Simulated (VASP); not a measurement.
# PW (zincblende type) (F-43m) in VASP: single point with PBE

Aim: the single point of PW (zincblende type) with PBE.

Everything below comes from runs of VASP 6.6.1. Logs are shortened: lines on timing, memory, paths and dates and some standing lists are left out, and cuts for length are marked.

## 1. The cell of the first run

It takes space group F-43m (No. 216, cubic). Conventional cell: a = 4.617 Å, b = 4.617 Å, c = 4.617 Å, α = 90.00°, β = 90.00°, γ = 90.00°. Within 2.6 Å of W (site symmetry -43m) lie 4 P at 2.00 Å. P (site symmetry -43m) has 4 W at 2.00 Å within 2.6 Å.

## 2. Single point, PBE

INCAR

```
PREC = Accurate
ENCUT = 500
EDIFF = 1E-6
ISMEAR = -1
SIGMA = 0.08
LREAL = False
LASPH = True
NELM = 120
ALGO = Normal
ISIF = 2
LWAVE = False
LCHARG = True
GGA = PE
LELF = True
LVHAR = True
NBANDS = 16
GGA_COMPAT = False
```

KPOINTS

```
regular mesh
0
Gamma
  13 13 13
```

POSCAR

```
PW
1.0
    0.0000000000      2.3086319719      2.3086319719
    2.3086319719      0.0000000000      2.3086319719
    2.3086319719      2.3086319719      0.0000000000
W P
1 1
Direct
    0.0000000000      0.0000000000      0.0000000000
    0.2500000000      0.2500000000      0.2500000000
```

Potentials or basis: VASP PAW PBE potentials, release 64 (W_sv, P).

Command:

```sh
$ cat potpaw_PBE.64/W_sv/POTCAR potpaw_PBE.64/P/POTCAR > POTCAR
$ mpirun -np 1 vasp_std > vasp.out
```

OUTCAR:

```text
PREC = Accurate
   ENCUT = 500
   EDIFF = 1E-6
   ISMEAR = -1
   LREAL = False
   LASPH = True
   NELM = 120
   ISIF = 2
   GGA = PE

 ion  position               nearest neighbor table
   1  0.000  0.000  0.000-   2 2.00   2 2.00   2 2.00   2 2.00
   2  0.250  0.250  0.250-   1 2.00   1 2.00   1 2.00   1 2.00

  LATTYP: Found a face centered cubic cell.
 ALAT       =     4.6172639438

  Lattice vectors:

 A1 = (   0.0000000000,   2.3086319719,   2.3086319719)
 A2 = (   2.3086319719,   0.0000000000,   2.3086319719)
 A3 = (   2.3086319719,   2.3086319719,   0.0000000000)

Analysis of symmetry for initial positions (statically):
=====================================================================
 Subroutine PRICEL returns:
 Original cell was already a primitive cell.

 Routine SETGRP: Setting up the symmetry group for a
 face centered cubic supercell.

 Subroutine GETGRP returns: Found 24 space group operations
 (whereof 24 operations were pure point group operations)
 out of a pool of 48 trial point group operations.

The static configuration has the point symmetry T_d .

Analysis of symmetry for dynamics (positions and initial velocities):
=====================================================================
 Subroutine PRICEL returns:
 Original cell was already a primitive cell.

 Routine SETGRP: Setting up the symmetry group for a
 face centered cubic supercell.

 Subroutine GETGRP returns: Found 24 space group operations
 (whereof 24 operations were pure point group operations)
 out of a pool of 48 trial point group operations.

The dynamic configuration has the point symmetry T_d .

 Subroutine INISYM returns: Found 24 space group operations
 (whereof 24 operations are pure point group operations),
 and found     1 'primitive' translations

----------------------------------------------------------------------------------------

                                     Primitive cell

  volume of cell :      24.6090

  direct lattice vectors                    reciprocal lattice vectors
     0.000000000  2.308631972  2.308631972    -0.216578479  0.216578479  0.216578479
     2.308631972  0.000000000  2.308631972     0.216578479 -0.216578479  0.216578479
     2.308631972  2.308631972  0.000000000     0.216578479  0.216578479 -0.216578479

  length of vectors
     3.264898645  3.264898645  3.264898645     0.375124929  0.375124929  0.375124929

  position of ions in fractional coordinates (direct lattice)
[... 77 lines left out ...]
   ENCUT  =  500.0 eV  36.75 Ry    6.06 a.u.   5.95  5.95  5.95*2*pi/ulx,y,z
   NELM   =    120;   NELMIN=  2; NELMDL= -5     # of ELM steps
   EDIFF  = 0.1E-05   stopping-criterion for ELM
   LREAL  =      F    real-space projection
   EDIFFG = 0.1E-04   stopping-criterion for IOM
   NSW    =      0    number of steps for IOM
   IBRION =     -1    ionic relax: 0-MD 1-quasi-New 2-CG
   NFREE  =      0    steps in history (QN), initial steepest desc. (CG)
   ISIF   =      2    stress and relaxation
   ISYM   =      2    0-nonsym 1-usesym 2-fastsym
   POTIM  = 0.5000    time-step for ionic-motion
   TEBEG  =    0.0;   TEEND  =   0.0 temperature during run
   PSTRESS=    0.0 pullay stress
   NELECT =      19.0000    total number of electrons
   NUPDOWN=      -1.0000    fix difference up-down
   EMIN   =  10.00;   EMAX   =-10.00  energy-range for DOS
   EFERMI =   0.00;   METHOD = LEGACY
   ISMEAR =    -1;   SIGMA  =   0.08  broadening in eV -4-tet -1-fermi 0-gaus
   EFERMI_NEDOS =   21; number of points for ismear=-14 and -15
   IALGO  =     38    algorithm
   IMIX   =      4    mixing-type and parameters
     AMIX     =   0.40;   BMIX     =  1.00
     AMIX_MAG =   1.60;   BMIX_MAG =  1.00
  volume/ion in A,a.u.               =      12.30        83.03
  Fermi-wavevector in a.u.,A,eV,Ry     =   1.501855  2.838094 30.688870  2.255568
  Thomas-Fermi vector in A             =   2.613171
   LORBIT       =      0    0 simple, 1 ext, 2 COOP (PROOUT), +10 PAW based schemes
   GGA     = PE    functional components
   LHFCALC =     F    Hartree Fock is set to
   AEXX    =    0.0000 exact exchange contribution
   IVDW    =     0    specifies the selected vdW correction
   LEPSILON=     F    determine dielectric tensor
   LRPA    =     F    only Hartree local field effects (RPA)
 non-spin polarized calculation
  energy-cutoff  :      500.00
  volume of cell :       24.61
 maximum number of plane-waves:       636
   NGX = 11   NGY = 11   NGZ = 11

 number of electron      19.0000001 magnetization

 Free energy of the ion-electron system (eV)
  ---------------------------------------------------
  ext. energy  EPLUGINS =         0.00000000
  ---------------------------------------------------
  free energy    TOTEN  =       -11.40022824 eV

  energy without entropy =      -11.36584248  energy(sigma->0) =      -11.38303536

 E-fermi :  12.9060     XC(G=0): -13.2689

 val. band max:       12.8802815951   @ k =  -0.3846   0.3846   0.0769
 cond. band min:      12.9163203415   @ k =  -0.1538   0.2308   0.0769
 fundamental gap:      0.0360387463
 Fermi energy:        12.9059880970

 k-point     1 :       0.0000    0.0000    0.0000
  band No.  band energies     occupation
      1     -60.1539      2.00000
      2     -24.8058      2.00000
      3     -24.8058      2.00000
      4     -24.8058      2.00000
      5      -1.9644      2.00000
      6       6.7467      2.00000
[... 433 lines left out ...]
      3     -24.9228      2.00000
      4     -24.8951      2.00000
      5       0.9299      2.00000
      6       6.0587      2.00000
[... 8 lines left out ...]
     15      26.0900      0.00000
     16      26.6591      0.00000

 [... further k-points ...]

------------------------ aborting loop because EDIFF is reached ----------------------------------------

  FORCE on cell =-STRESS in cart. coord.  units (eV):
  Direction    XX          YY          ZZ          XY          YZ          ZX
  --------------------------------------------------------------------------------------
  -------------------------------------------------------------------------------------
  Total       27.6883516     27.6883516     27.6883516      0.0000000      0.0000000      0.0000000
  in kB     1802.6589583   1802.6589583   1802.6589583      0.0000000      0.0000000      0.0000000
  external PRESSURE =    1802.6589583 kB  Pullay stress =       0.0000000 kB

 VOLUME and BASIS-vectors are now :
 -----------------------------------------------------------------------------
  energy-cutoff  :      500.00
  volume of cell :       24.61
      direct lattice vectors                 reciprocal lattice vectors
     0.000000000  2.308631972  2.308631972    -0.216578479  0.216578479  0.216578479
     2.308631972  0.000000000  2.308631972     0.216578479 -0.216578479  0.216578479
     2.308631972  2.308631972  0.000000000     0.216578479  0.216578479 -0.216578479

 POSITION                                       TOTAL-FORCE (eV/Angst)
 -----------------------------------------------------------------------------------
      0.00000      0.00000      0.00000        -0.000000     -0.000000     -0.000000
      1.15432      1.15432      1.15432         0.000000      0.000000      0.000000
 -----------------------------------------------------------------------------------
    total drift:                               -0.000001     -0.000001     -0.000001

  FREE ENERGIE OF THE ION-ELECTRON SYSTEM (eV)
  ---------------------------------------------------
  free  energy   TOTEN  =       -11.4002282360 eV

  energy  without entropy=      -11.3658424830  energy(sigma->0) =      -11.38303536
```

OSZICAR:

```text
N       E                     dE             d eps       ncg     rms          rms(c)
DAV:   1     0.137164403185E+03    0.13716E+03   -0.94649E+03  2688   0.122E+03
DAV:   2    -0.885867564158E+01   -0.14602E+03   -0.14185E+03  3224   0.341E+02
DAV:   3    -0.123882385010E+02   -0.35296E+01   -0.35072E+01  3160   0.514E+01
DAV:   4    -0.124103467512E+02   -0.22108E-01   -0.22106E-01  3448   0.456E+00
DAV:   5    -0.124105729159E+02   -0.22616E-03   -0.22616E-03  3216   0.449E-01    0.447E+01
DAV:   6    -0.115291094569E+02    0.88146E+00   -0.13707E+00  2928   0.991E+00    0.207E+01
DAV:   7    -0.114087268422E+02    0.12038E+00   -0.31326E-01  3152   0.369E+00    0.581E+00
DAV:   8    -0.114019035850E+02    0.68233E-02   -0.28687E-02  3128   0.184E+00    0.572E-01
DAV:   9    -0.114002372278E+02    0.16664E-02   -0.41608E-03  2992   0.586E-01    0.246E-01
DAV:  10    -0.114002239070E+02    0.13321E-04   -0.18482E-04  3376   0.985E-02    0.336E-02
DAV:  11    -0.114002283311E+02   -0.44241E-05   -0.67004E-06  3120   0.210E-02    0.637E-03
DAV:  12    -0.114002282360E+02    0.95089E-07   -0.46024E-07  2352   0.749E-03
   1 F= -.11400228E+02 E0= -.11383035E+02  d E =-.343858E-01
```

Wall time 22 s (1 thread of Intel Xeon 8481C, shared host); peak memory 0.16 GiB.

Results:

```yaml
Free_energy: -11.4002 eV
Pressure: 180.3 GPa
Band_gap_on_the_k_mesh: zero (an odd number of electrons rules out a gap without spin polarisation)
```

Levels at points of the mesh, in eV from the Fermi level:
| k point | band 6 | band 7 | band 8 | band 9 | band 10 | band 11 | band 12 | band 13 | band 14 | band 15 |
| --- | --- | --- | --- | --- | --- | --- | --- | --- | --- | --- |
| (0.00, 0.00, 0.00) | -6.16 | -6.16 | -6.16 | -1.12 | -1.12 | 5.51 | 7.65 | 7.65 | 7.65 | 15.51 |

Caveat: the cell stands under pressure; spin-orbit coupling is left out, which moves the levels of the heavy elements; an odd number of electrons without spin polarisation forces a metal; a magnetic or distorted state may lie lower.

The gap in the log of VASP goes by the Fermi energy; the results here count the filled bands.